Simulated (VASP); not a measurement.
BP (zinc blende):

```xyz
2
Lattice="0.0000 2.2700 2.2700 2.2700 0.0000 2.2700 2.2700 2.2700 0.0000" Properties=species:S:1:pos:R:3 pbc="T T T"
B      0.0000     0.0000     0.0000
P      1.1350     1.1350     1.1350
```

The lowest empty band near the point 0.84 of the way from Γ to X, direction across the valley's axis, from PBE with spin-orbit coupling in VASP (PAW); its two spin partners are averaged. The gap over the points computed is 1.22 eV, and the next band on that side lies 0.91 eV away at the edge.

Settings: 520 eV cut-off, 11×11×11 Γ-centred mesh, Gaussian smearing of 0.050 eV, potentials B P.

| distance from the edge in k (1/Å) | distance in energy (meV) |
|---|---|
| 0.018 | 5.5 |
| 0.025 | 10.5 |
| 0.035 | 20.6 |
| 0.050 | 41.8 |
| 0.070 | 81.5 |

Question: Fit a parabola, E = ħ²k²/2m* (ħ²/2m0 = 3.810 eV Å²), and predict the row at 0.095 1/Å. On which side of it should the computed value lie?

Answer: The parabola gives an electron mass of m* = 0.229 m0, and so 150.4 meV. The computed value should lie slightly below, since E/k² falls as k grows: the band is weakly non-parabolic. The run gave 148.6 meV, -1.8 meV from the fit.

Left out are points under 3 meV from the edge, since the levels carry 0.1 meV, and points farther than half the way to the next band.

The compound is BP in the zinc blende structure. The cell was not relaxed at this level.
